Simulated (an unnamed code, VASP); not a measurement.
## Cross-check of ZrN (ZrN strained to the junction's net) between VASP and the unnamed code

Aim: how closely do two programs agree when they are given the same cell, functional and k mesh? The cell is generated by rule, not measured, and may not be a known phase. The structure shown is the end of the unnamed-code relaxation below.

Calculated with the unnamed code; plane waves, with VASP 6.6.1 beside it; PBE.

**1. The starting structure**

Symmetry: R-3m, No. 166, trigonal system. The conventional cell has a = 3.114 Å, b = 3.114 Å, c = 8.237 Å, α = 90.00°, β = 90.00°, γ = 120.00°. Zr has 6 N at 2.26 Å nearest. N has 6 Zr at 2.26 Å nearest. Farther neighbours and most contacts between anions are not listed.

**2. The unnamed code: relaxation, PBE**

The unnamed code runs on its default PAW (the set named soft_2) files.

This run makes the geometry at which the two programs are then compared.

File input.yaml:

```yaml
crystal:
  lattice:
    - [3.114, 0.0, 0.0]
    - [-1.557, 2.6968031074, 0.0]
    - [0.0, 0.0, 8.2052395739]
  atoms:
    - { symbol: Zr, position: [0.0, 0.0, 0.0] }
    - { symbol: "N", position: [0.3333333333, 0.6666666667, 0.1666666667] }
    - { symbol: Zr, position: [0.6666666667, 0.3333333333, 0.3333333333] }
    - { symbol: "N", position: [0.0, 0.0, 0.5] }
    - { symbol: Zr, position: [0.3333333333, 0.6666666667, 0.6666666667] }
    - { symbol: "N", position: [0.6666666667, 0.3333333333, 0.8333333333] }
kpoints:
  mp_grid: { grid: [12, 12, 4] }
scf:
  occupations: { method: fermi_dirac, width: 0.1 }
  max_iter: 150
hamiltonian:
  xc: pbe
relax:
  f_tol: 0.01
  max_steps: 40
  cell: { fix: [a, b, angles] }
```

Run with:

```
dft run input.yaml --threads 4 --pin off --max-ram 16384MiB --backend cpu --events-out ev --progress --plain --runs-dir out
```

Numbers of over 12 decimals in the logs are rounded to 6 here.

What it wrote:

```text
Engine: dft, aarch64-unknown-linux-gnu
Pseudopotentials: kind: paw
Pseudopotential: Zr, paw, valence charge 12, recommended cutoff 420 eV (normal), Zr.paw
Pseudopotential: N, paw, valence charge 5, recommended cutoff 420 eV (normal), N.paw
Functional definition: PBE
  parameter kappa = 0.804
  parameter beta = 0.066725
  exchange = pbe_x(kappa = kappa, mu = beta*pi^2/3)
  correlation = pbe_c(beta = beta)
Crystal: 6 atoms, lattice volume = 68.906 Å³
Basis set: ecut = 420 eV, 1359 PW (Γ), exchange–correlation on 48×48×120 points (8 copies of the dense FFT grid, shifted against one another)
Bands: 32, of which v1, the nominal top of the filled ones, is band 26 counted from 1 (25 counted from 0)
Symmetry: 36 space group operations
Space group: R-3m (ITA 166), of the structure as read, at distance tolerance 4.1e-5 Å
k-points: 69 of 576
Non-local potential: Zr, projectors of the file, l = 0: 3, l = 1: 2, l = 2: 2, l = 3: 2
Non-local potential: N, projectors of the file, l = 0: 2, l = 1: 2, l = 2: 1
PAW form: soft (Blöchl's): semilocal exchange-correlation on the pseudo side does not see the compensation charge
PAW one-centre angular grid: Zr, 590 points (default); XC on 64 Gauss nodes
PAW one-centre angular grid: N, 110 points (default); XC on 64 Gauss nodes
Initial density: superposition of atomic densities (neutral atoms: chi_scale 0, normalization atom), corrected by the library's trained network
Initial wavefunctions: pseudopotential atomic-orbital guess
Functional: x = pbe(κ = 0.804, μ = 0.219515), c = pbe(β = 0.066725)
SCF iter   1: F=—  HF=-13713.591264 eV  |F-HF|=—  |Δ(HF+E_count)|=         —  Δρ=1.99e-3  dr2=2.49e-3  ethr=1.77e-3  ⟨swp⟩=4.7  Hψ=8562  notcnv=0
preconditioner: auto → Kerker (q_TF=auto, 2.595 Å⁻¹)  [metal: Δε(μ)=0.027 eV  Ē_g=17.588 eV  σ=0.100 eV  W_gap=0.07  n_scr=24 (ndim 8)  ℏωp=30.0 eV  f_vac=0.000  D(μ)=1.73/eV (n_scr^D=4)]
SCF iter   2: F=—  HF=-13713.589084 eV  |F-HF|=—  |Δ(HF+E_count)|=   2.18e-3  Δρ=8.79e-4  dr2=3.69e-4  ethr=4.88e-6  ⟨swp⟩=2.0  Hψ=4483  notcnv=0
SCF iter   3: F=—  HF=-13713.589081 eV  |F-HF|=—  |Δ(HF+E_count)|=   3.41e-6  Δρ=3.53e-4  dr2=7.82e-5  ethr=7.23e-7  ⟨swp⟩=2.0  Hψ=2880  notcnv=0
SCF iter   4: F=—  HF=-13713.589093 eV  |F-HF|=—  |Δ(HF+E_count)|=   1.22e-5  Δρ=6.23e-5  dr2=2.40e-6  ethr=1.53e-7  ⟨swp⟩=3.0  Hψ=4098  notcnv=0
SCF iter   5: F=—  HF=-13713.589092 eV  |F-HF|=—  |Δ(HF+E_count)|=   2.80e-7  Δρ=1.39e-5  dr2=1.19e-7  ethr=4.71e-9  ⟨swp⟩=2.3  Hψ=3060  notcnv=0
SCF iter   6: F=-13713.589092 eV  HF=-13713.589092 eV  |F-HF|=6.68e-10  |Δ(HF+E_count)|=   4.36e-9  Δρ=3.24e-6  dr2=4.13e-9  ethr=1.96e-10  ⟨swp⟩=4.0  Hψ=6921  notcnv=0
SCF 1 converged in 6 iterations: F = -13713.589092 eV  dr2 = 4.13e-9
  greatest PAW one-centre occupation: 0.996 electrons in one spin orbital (limit 2), on the Zr atom at site 4 (counted from 0), in its partial waves of l = 0
relax step   1: F+E_penalty+E_count = -13713.58909242 eV  Δ(F+E_penalty+E_count) = +0.000e0 eV  max|allowed force component| = 3.778e-27 eV/Å  Δτ_max = 0.0000 Å  P = +15.220 GPa  Ω = 68.906 Å³  fix = [a, b, alpha, beta, gamma]  reactions: a +21.858, b +21.858 GPa  (6 SCF iters, dr2 threshold 1.00e-7 eV, accepted)
[...]
relax step   2: F+E_penalty+E_count = -13713.58849563 eV  Δ(F+E_penalty+E_count) = +5.968e-4 eV  max|allowed force component| = 1.504e-26 eV/Å  Δτ_max = 0.0000 Å  P = +13.033 GPa  Ω = 69.394 Å³  energy of the carried Pulay correction = -1.132e-3 eV  fix = [a, b, alpha, beta, gamma]  reactions: a +20.339, b +20.339 GPa  (4 SCF iters, dr2 threshold 6.00e-7 eV, accepted)
[...]
relax step   3: F+E_penalty+E_count = -13713.59008780 eV  Δ(F+E_penalty+E_count) = -1.592e-3 eV  max|allowed force component| = 5.360e-26 eV/Å  Δτ_max = 0.0000 Å  P = +14.002 GPa  Ω = 69.176 Å³  energy of the carried Pulay correction = -6.260e-4 eV  fix = [a, b, alpha, beta, gamma]  reactions: a +21.010, b +21.010 GPa  (4 SCF iters, dr2 threshold 6.00e-7 eV, accepted)
[...]
relax step   4: F+E_penalty+E_count = -13713.59080014 eV  Δ(F+E_penalty+E_count) = -7.123e-4 eV  max|allowed force component| = 1.053e-28 eV/Å  Δτ_max = 0.0000 Å  P = +14.016 GPa  Ω = 69.176 Å³  fix = [a, b, alpha, beta, gamma]  reactions: a +21.017, b +21.017 GPa  stress off target by 1.40e-2 GPa on what of the cell is left free  SCF on the basis re-selected at this cell (its energy is not comparable with the rows above)  (5 SCF iters)
basis re-selected at this cell: Δ(F+E_penalty+E_count) = -7.123e-4 eV, ΔP = +0.013 GPa vs the last step (what re-selecting the basis moved, of the pressure what is left beyond the Pulay correction that the steps carried, after the strain that the cell walked since its last selection, with what the two solves' SCF thresholds leave and, on support functions, any second-order correction that the steps lacked; it is no m [...]
SCF converged after 5 iterations
Free energy (F): -13713.590800 eV
Harris-Foulkes:  -13713.590800 eV  (|F-HF|=3.64e-12)
Internal energy: -13713.532860 eV  (E = F + TS)
E sigma→0 (E₀):  -13713.561830 eV
Entropy (-TS):   -0.057940 eV (-9.657 meV/atom)
Fermi energy:    18.461089 eV
--- Per-component energies (eV) ---
  E_band       = -35.676126
  E_kinetic    = 1412.623447
  E_local      = -1790.795523  (includes V_loc(G=0)·N_el)
  E_nonlocal   = 370.079170
  E_hartree    = 542.181253
  E_xc         = -675.754001
  E_vxc        = -816.217150  (∫ρ·V_xc dr)
  E_paw        = -9242.022835  (= ΣΔE_a)
  E_vpaw       = -295.728913  (= ΣTr[D̂ρ^β])
  E_aug_tail   = 0.000340  (compensation charges beyond the density's cutoff)
  E_ewald      = -4329.844711
  E_smearing   = -0.057940  (= −TS)
  E_closure    = -0.000000  (closes the sum)
  Σ components = -13713.590800   (vs F -13713.590800, Δ=0.00e0)
--- Forces (eV/Å), atoms counted from 1 ---
  atom   1  Zr    -0.00000000    -0.00000000     0.00000000
  atom   2  N      0.00000000     0.00000000     0.00000000
  atom   3  Zr    -0.00000000    -0.00000000    -0.00000000
  atom   4  N     -0.00000000     0.00000000     0.00000000
  atom   5  Zr     0.00000000     0.00000000     0.00000000
  atom   6  N      0.00000000    -0.00000000    -0.00000000
  max |Σ_I F_I| component: 1.18e-28 eV/Å
--- Stress (GPa, compression-positive) ---
       21.016793       0.000000       0.000000
        0.000000      21.016793      -0.000000
        0.000000      -0.000000       0.013968
  P = ⅓ Tr σ = 14.0159 GPa (140.159 kbar)
--- Relaxed structure (3 steps of the walk, 3 accepted, 1 SCFs on fresh bases) ---
  F+E_penalty+E_count = -13713.59080014 eV   max|allowed force component| = 1.053e-28 eV/Å   (the final SCF, on the basis selected at the relaxed cell)
  cell:  # Å, volume = 69.1755 Å³
    - [3.114000, 0, 0]
    - [-1.557000, 2.696803, 0]
    - [0, 0, 8.237293]
  atoms:
    - { symbol: Zr, position: [0, 0, 0] }
    - { symbol: N, position: [0.333333, 0.666667, 0.166667] }
    - { symbol: Zr, position: [0.666667, 0.333333, 0.333333] }
    - { symbol: N, position: [0, 0, 0.5] }
    - { symbol: Zr, position: [0.333333, 0.666667, 0.666667] }
    - { symbol: N, position: [0.666667, 0.333333, 0.833333] }
```

Elapsed: 6.1 s, on 4 threads of Arm Neoverse V2, shared host; peak memory 0.46 GiB.

**3. VASP: single point, PBE**

The same cell, functional, mesh and smearing now go to VASP, with its own data sets.

Lines of VASP's logs that name or quote its potential files are left out.

File INCAR:

```
SYSTEM = ZrN
PREC = Accurate
ENCUT = 600
EDIFF = 1E-06
NELM = 120
ISMEAR = -1
SIGMA = 0.1
LREAL = .FALSE.
ALGO = Normal
GGA = PE
NBANDS = 31
LASPH = .TRUE.
LORBIT = 11
LWAVE = .FALSE.
LCHARG = .FALSE.
ISIF = 2
GGA_COMPAT = .FALSE.
KPAR = 2
```

File POSCAR:

```
ZrN
1.0
    3.1140000000      0.0000000000      0.0000000000
   -1.5570000000      2.6968031074      0.0000000000
    0.0000000000      0.0000000000      8.2372934319
Zr N
3 3
Direct
    0.0000000000      0.0000000000      0.0000000000
    0.6666666667      0.3333333333      0.3333333333
    0.3333333333      0.6666666667      0.6666666667
    0.3333333333      0.6666666667      0.1666666667
    0.0000000000      0.0000000000      0.5000000000
    0.6666666667      0.3333333333      0.8333333333
```

File KPOINTS:

```
Automatic mesh
0
Gamma
12 12 4
0 0 0
```

The projector-augmented-wave data sets are Zr_sv and N (PBE family, release 64).

Run with:

```
mpirun -np 2 vasp_std
```

What it wrote:

```text
[banner, memory and clock lines left out]
running    2 mpi-ranks, on    1 nodes
 distrk:  each k-point on    1 cores,    2 groups
 distr:  one band on    1 cores,    1 groups

 POSCAR found type information on POSCAR ZrN
 POSCAR found :  2 types and       6 ions
 LDA part: xc-table for (Slater+PW92), standard interpolation
 POSCAR, INCAR and KPOINTS ok, starting setup
 FFT: planning ... GRIDC
 FFT: planning ... GRID_SOFT
 FFT: planning ... GRID
 WAVECAR not read
 entering main loop
       N       E                     dE             d eps       ncg     rms          rms(c)
DAV:   1     0.549888737585E+03    0.54989E+03   -0.30789E+04  4278   0.189E+03
DAV:   2    -0.230710659642E+02   -0.57296E+03   -0.55733E+03  5065   0.508E+02
DAV:   3    -0.686823677860E+02   -0.45611E+02   -0.45261E+02  6637   0.128E+02
DAV:   4    -0.710603686108E+02   -0.23780E+01   -0.23750E+01  6346   0.246E+01
DAV:   5    -0.711105961525E+02   -0.50228E-01   -0.50223E-01  5841   0.369E+00    0.411E+01
DAV:   6    -0.607792972239E+02    0.10331E+02   -0.62850E+01  4987   0.409E+01    0.177E+01
DAV:   7    -0.607898259742E+02   -0.10529E-01   -0.55108E+00  6727   0.107E+01    0.995E+00
DAV:   8    -0.607767507394E+02    0.13075E-01   -0.27965E-01  5153   0.366E+00    0.990E-01
DAV:   9    -0.607675288024E+02    0.92219E-02   -0.12227E-01  5918   0.147E+00    0.696E-01
DAV:  10    -0.607669046607E+02    0.62414E-03   -0.16514E-02  5359   0.873E-01    0.192E-01
DAV:  11    -0.607669722687E+02   -0.67608E-04   -0.68244E-04  6455   0.197E-01    0.476E-02
DAV:  12    -0.607669476554E+02    0.24613E-04   -0.55971E-05  5816   0.451E-02    0.139E-02
DAV:  13    -0.607669480219E+02   -0.36651E-06   -0.26360E-06  4145   0.115E-02
   1 F= -.60766948E+02 E0= -.60737985E+02  d E =-.579256E-01
```

Parts of OUTCAR (step 3):

```text
ion  position               nearest neighbor table
   1  0.000  0.000  0.000-   4 2.26   6 2.26   6 2.26   4 2.26   6 2.26   4 2.26   2 3.28   3 3.28
                             3 3.28   2 3.28   2 3.28   3 3.28
   2  0.667  0.333  0.333-   4 2.26   4 2.26   4 2.26   5 2.26   5 2.26   5 2.26   1 3.28   1 3.28
                             1 3.28   3 3.28   3 3.28   3 3.28
   3  0.333  0.667  0.667-   6 2.26   6 2.26   6 2.26   5 2.26   5 2.26   5 2.26   1 3.28   1 3.28
                             1 3.28   2 3.28   2 3.28   2 3.28
   4  0.333  0.667  0.167-   2 2.26   2 2.26   2 2.26   1 2.26   1 2.26   1 2.26
   5  0.000  0.000  0.500-   2 2.26   3 2.26   2 2.26   3 2.26   2 2.26   3 2.26
   6  0.667  0.333  0.833-   3 2.26   3 2.26   3 2.26   1 2.26   1 2.26   1 2.26

  LATTYP: Found a hexagonal cell.
 ALAT       =     3.1140000000
 C/A-ratio  =     2.6452451612

 Subroutine GETGRP returns: Found 12 space group operations
 (whereof 12 operations were pure point group operations)

The static configuration has the point symmetry D_3d.

 Found     69 irreducible k-points:

   k-points           NKPTS =     69   k-points in BZ     NKDIM =     69   number of bands    NBANDS=     31

   dimension x,y,z NGX =    28 NGY =   28 NGZ =   70
   dimension x,y,z NGXF=    56 NGYF=   56 NGZF=  140

   ENCUT  =  600.0 eV  44.10 Ry    6.64 a.u.   6.22  6.22 16.45*2*pi/ulx,y,z

   NELECT =      51.0000    total number of electrons

 k-points in reciprocal lattice and weights: Automatic mesh
   0.00000000  0.00000000  0.00000000       0.002
   0.08333333  0.00000000  0.00000000       0.010
   0.16666667  0.00000000  0.00000000       0.010
   0.25000000  0.00000000  0.00000000       0.010
   0.33333333  0.00000000  0.00000000       0.010
   0.41666667  0.00000000  0.00000000       0.010
   0.50000000  0.00000000  0.00000000       0.005
   0.08333333  0.08333333  0.00000000       0.010
   0.16666667  0.08333333  0.00000000       0.021
[...]
0.33333333  0.25000000  0.50000000       0.021
   0.33333333  0.33333333  0.50000000       0.003

 average (electrostatic) potential at core
       1 -71.5914       2 -71.5914       3 -71.5914       4 -56.9841       5 -56.9841
       6 -56.9841

 E-fermi :  12.4881

 k-point     1 :       0.0000    0.0000    0.0000
  band No.  band energies     occupation
    ...
     23      10.0047      2.00000
     24      10.0047      2.00000
     25      11.3586      1.99998
     26      12.4123      1.36160
     27      12.4123      1.36160
     28      13.9455      0.00000
     29      13.9455      0.00000
     30      14.3271      0.00000
     31      14.3274      0.00000

 k-point     2 :       0.0833    0.0000    0.0000
  band No.  band energies     occupation
    ...
     22       9.1411      2.00000
     23       9.4662      2.00000
     24       9.7325      2.00000
     25      11.5515      1.99983
     26      12.4499      1.18839
     27      12.6805      0.25466
     28      13.2175      0.00136
     29      13.8086      0.00000
     30      14.2223      0.00000
     31      14.6455      0.00000

 k-point     3 :       0.1667    0.0000    0.0000
  band No.  band energies     occupation
    ...
     22       8.2340      2.00000
     23       8.6791      2.00000
     24       9.1575      2.00000
     25      11.7942      1.99806
     26      12.1216      1.95004
     27      12.7715      0.11096
     28      13.3596      0.00033
     29      14.0325      0.00000
     30      14.2246      0.00000
     31      15.2730      0.00000

  Total        9.1526105      9.1526105      0.0960830      0.0000000     -0.0000000     -0.0000000
  in kB      211.9840473    211.9840473      2.2253822      0.0000000     -0.0000000     -0.0000000
  external PRESSURE =     142.0644923 kB  Pullay stress =       0.0000000 kB

  energy-cutoff  :      600.00
  volume of cell :       69.18
      direct lattice vectors                 reciprocal lattice vectors
     3.114000000  0.000000000  0.000000000     0.321130379  0.185404711  0.000000000
    -1.557000000  2.696803107  0.000000000     0.000000000  0.370809421  0.000000000
     0.000000000  0.000000000  8.237293432     0.000000000  0.000000000  0.121399099

 POSITION                                       TOTAL-FORCE (eV/Angst)
 -----------------------------------------------------------------------------------
      0.00000      0.00000      0.00000         0.000000      0.000000      0.000000
      1.55700      0.89893      2.74576        -0.000000      0.000000      0.000000
     -0.00000      1.79787      5.49153        -0.000000     -0.000000     -0.000000
     -0.00000      1.79787      1.37288        -0.000000      0.000000     -0.000000
      0.00000      0.00000      4.11865        -0.000000      0.000000      0.000000
      1.55700      0.89893      6.86441        -0.000000      0.000000      0.000000
 -----------------------------------------------------------------------------------
    total drift:                               -0.000000      0.000000      0.000000

  FREE ENERGIE OF THE ION-ELECTRON SYSTEM (eV)
  ---------------------------------------------------
  free  energy   TOTEN  =       -60.7669480219 eV

  energy  without entropy=      -60.7090224712  energy(sigma->0) =      -60.73798525

 total charge
# of ion       s       p       d       tot
------------------------------------------
    1        2.171   6.043   1.731   9.945
    2        2.171   6.043   1.731   9.945
    3        2.171   6.043   1.731   9.945
    4        1.244   2.493   0.000   3.737
    5        1.244   2.493   0.000   3.737
    6        1.244   2.493   0.000   3.737
--------------------------------------------------
tot         10.243  25.608   5.194  41.046

[... 3 further parts left out ...]
```

This run has no spin polarisation. Its electron count is odd, so without a moment it is a metal by construction.

**4. Differences**

Known differences besides the potentials themselves: the cutoff is 420 eV in the unnamed code and 600 eV in VASP; the unnamed code's pressure holds a Pulay correction, VASP's none. Total energies have different zeros and are not compared.

Compared:

```csv
quantity,unnamed code,VASP,difference
pressure (GPa),14.02,14.21,-0.19
```

**5. Results**

| Property | Result |
| --- | --- |
| difference in pressure (single point, PBE) | -0.19 GPa |

The difference in pressure is -0.19 GPa (single point, PBE), within the 1 GPa picked in this series as the mark of a large difference. Such differences can come from data sets, numerical settings and the points named under the comparisons, not from the functional's error against experiment.

[Lines on the potential files, build, host, timing and source positions are cut from VASP's logs without a mark.]

[Logs are printed without paths, hosts, clocks, repeated set-up lines and the standing remarks that a program may print on its own settings, such as how far it seeks lower states.]

[Hosts, paths, dates, database ids (printed as entryN), source tags and the programs' standing remarks are cut or masked in the printed files.]

[VASP runs that did not converge can be left out without a line of their own.]
